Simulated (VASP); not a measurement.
Level of theory: rev-vdW-DF2, VASP's PBE PAW potentials (set 64) (plane waves; VASP 6.6.1).

VASP ran on this input.

### KPOINTS
```
kpoints
0
gamma
 12 12 9
```

POSCAR:
```
AlB2
1
    1.5014149870    -2.6005265787     0.0000000000
    1.5014149870     2.6005265787     0.0000000000
    0.0000000000     0.0000000000     3.2890973295
Al B
1 2
Direct
  0.0000000000   1.0000000000   0.0000000000
  0.3333330000   0.6666670000   0.5000000000
  0.6666670000   0.3333330000   0.5000000000
```

INCAR:
```
SYSTEM = AlB2
PREC = Accurate; ENCUT = 520; LREAL = .False.
LASPH = .True.
EDIFF = 1E-7; NELM = 100; ALGO = Normal
ISMEAR = 1; SIGMA = 0.1
GGA = MK; LUSE_VDW = .True.; AGGAC = 0.0
PARAM1 = 0.1234568; PARAM2 = 0.7114; ZAB_VDW = -1.8867
IBRION = 2; NSW = 30; ISIF = 4
EDIFFG = -0.01
LWAVE = .False.; LCHARG = .False.
```

POTCAR, in this order: Al B (PBE.64 set). Program: vasp_std.

The run wrote:

### OUTCAR
```
 ion  position               nearest neighbor table
   1  0.000  0.000  0.000-   2 2.39   3 2.39   2 2.39   3 2.39   3 2.39   3 2.39   2 2.39   2 2.39
                             3 2.39   3 2.39   2 2.39   2 2.39
   2  0.333  0.667  0.500-   3 1.73   3 1.73   3 1.73   1 2.39   1 2.39   1 2.39   1 2.39   1 2.39
                             1 2.39
   3  0.667  0.333  0.500-   2 1.73   2 1.73   2 1.73   1 2.39   1 2.39   1 2.39   1 2.39   1 2.39
                             1 2.39
  LATTYP: Found a hexagonal cell.
 ALAT       =     3.0028295739
 C/A-ratio  =     1.0953326683
 Subroutine PRICEL returns:
 Original cell was already a primitive cell.
 Subroutine GETGRP returns: Found 24 space group operations
The static configuration has the point symmetry D_6h.
The dynamic configuration has the point symmetry D_6h.
 Subroutine INISYM returns: Found 24 space group operations
 Subroutine IBZKPT returns following result:
 Found     95 irreducible k-points:

 Following reciprocal coordinates:
            Coordinates               Weight
  0.000000  0.000000  0.000000      1.000000
  0.083333  0.000000  0.000000      6.000000
  0.166667  0.000000  0.000000      6.000000
  0.250000  0.000000  0.000000      6.000000
  0.333333  0.000000  0.000000      6.000000
  0.416667  0.000000  0.000000      6.000000
  0.500000  0.000000  0.000000      3.000000
  0.083333  0.083333  0.000000      6.000000
  0.166667  0.083333  0.000000     12.000000
  0.250000  0.083333  0.000000     12.000000
  0.333333  0.083333  0.000000     12.000000
  0.416667  0.083333  0.000000     12.000000
  0.166667  0.166667  0.000000      6.000000
  0.250000  0.166667  0.000000     12.000000
  0.333333  0.166667  0.000000     12.000000
  0.416667  0.166667  0.000000      6.000000
  0.250000  0.250000  0.000000      6.000000
  0.333333  0.250000  0.000000     12.000000
  0.333333  0.333333  0.000000      2.000000
...
```

### OSZICAR
```
       N       E                     dE             d eps       ncg     rms          rms(c)
DAV:   1     0.766205387968E+01    0.76621E+01   -0.38003E+03  1584   0.858E+02
DAV:   2    -0.164071804774E+02   -0.24069E+02   -0.23176E+02  2192   0.122E+02
DAV:   3    -0.167082860352E+02   -0.30111E+00   -0.30111E+00  1992   0.163E+01
DAV:   4    -0.167089266469E+02   -0.64061E-03   -0.64062E-03  2392   0.706E-01
DAV:   5    -0.167089272465E+02   -0.59956E-06   -0.59859E-06  2096   0.148E-02    0.549E+00
DAV:   6    -0.153238212547E+02    0.13851E+01   -0.31052E+00  1792   0.103E+01    0.256E+00
DAV:   7    -0.151266492464E+02    0.19717E+00   -0.10947E+00  1976   0.614E+00    0.883E-01
DAV:   8    -0.151278241496E+02   -0.11749E-02   -0.34264E-02  1728   0.169E+00    0.241E-01
DAV:   9    -0.151265055229E+02    0.13186E-02   -0.90055E-03  1904   0.566E-01    0.735E-02
DAV:  10    -0.151264992916E+02    0.62313E-05   -0.15756E-04  2024   0.122E-01    0.320E-02
DAV:  11    -0.151264986022E+02    0.68942E-06   -0.18218E-05  2056   0.346E-02    0.427E-03
DAV:  12    -0.151264984729E+02    0.12924E-06   -0.42265E-07  2136   0.570E-03    0.173E-03
DAV:  13    -0.151264984365E+02    0.36466E-07   -0.22546E-07  1656   0.295E-03
   1 F= -.15126498E+02 E0= -.15126269E+02  d E =-.151265E+02
       N       E                     dE             d eps       ncg     rms          rms(c)
DAV:   1    -0.151265854416E+02   -0.86969E-04   -0.15552E-03  2216   0.348E-01    0.266E-02
DAV:   2    -0.151265504921E+02    0.34950E-04   -0.89791E-05  1984   0.646E-02    0.129E-02
DAV:   3    -0.151265447340E+02    0.57580E-05   -0.27422E-05  2000   0.322E-02    0.438E-03
DAV:   4    -0.151265443844E+02    0.34968E-06   -0.97616E-07  1920   0.832E-03    0.131E-03
DAV:   5    -0.151265443575E+02    0.26893E-07   -0.80054E-08  1208   0.187E-03
   2 F= -.15126544E+02 E0= -.15126331E+02  d E =-.459210E-04
```

**OUTCAR**
```
------------------------ aborting loop because EDIFF is reached ----------------------------------------
  FORCE on cell =-STRESS in cart. coord.  units (eV):
  Direction    XX          YY          ZZ          XY          YZ          ZX
  --------------------------------------------------------------------------------------
  Total       -0.0181610     -0.0181610      0.0093329     -0.0000000      0.0000000      0.0000000
  in kB       -1.1328735     -1.1328731      0.5821841     -0.0000000      0.0000000      0.0000000
  external PRESSURE =      -0.5611875 kB  Pullay stress =       0.0000000 kB
  volume of cell :       25.68
      direct lattice vectors                 reciprocal lattice vectors
     1.502262726 -2.601994904  0.000000000     0.332831263 -0.192160253 -0.000000000
     1.502262726  2.601994904 -0.000000000     0.332831263  0.192160253  0.000000000
     0.000000000 -0.000000000  3.285386251     0.000000000  0.000000000  0.304378214
 POSITION                                       TOTAL-FORCE (eV/Angst)
 -----------------------------------------------------------------------------------
      3.00453      0.00000      0.00000         0.000000      0.000000      0.000000
      1.50226      0.86733      1.64269         0.000000     -0.000000     -0.000000
      1.50226     -0.86733      1.64269         0.000000      0.000000      0.000000
 -----------------------------------------------------------------------------------
    total drift:                                0.000000      0.000000      0.000000
  FREE ENERGIE OF THE ION-ELECTRON SYSTEM (eV)
  ---------------------------------------------------
  free  energy   TOTEN  =       -15.1265443575 eV

  energy  without entropy=      -15.1259048808  energy(sigma->0) =      -15.12633120

 reached required accuracy - stopping structural energy minimisation
```
(Selected blocks of OUTCAR.)

File CONTCAR:
```
AlB2
   1.00000000000000
     1.5022627255969954   -2.6019949041403003    0.0000000000000000
     1.5022627255969954    2.6019949041403003   -0.0000000000000000
     0.0000000000000000   -0.0000000000000000    3.2853862510163498
  Al              B
     1     2
Direct
     1.0000000000000000    1.0000000000000000    0.0000000000000000
     0.3333330000000032    0.6666669999999968    0.5000000000000000
     0.6666669999999968    0.3333330000000032    0.5000000000000000
```

The compound is AlB2 in the AlB2 type structure. This run relaxes it. Symmetry was kept, so distortions that lower it aren't found. The electron count is odd and the run is not spin-polarised, which forces a metal.
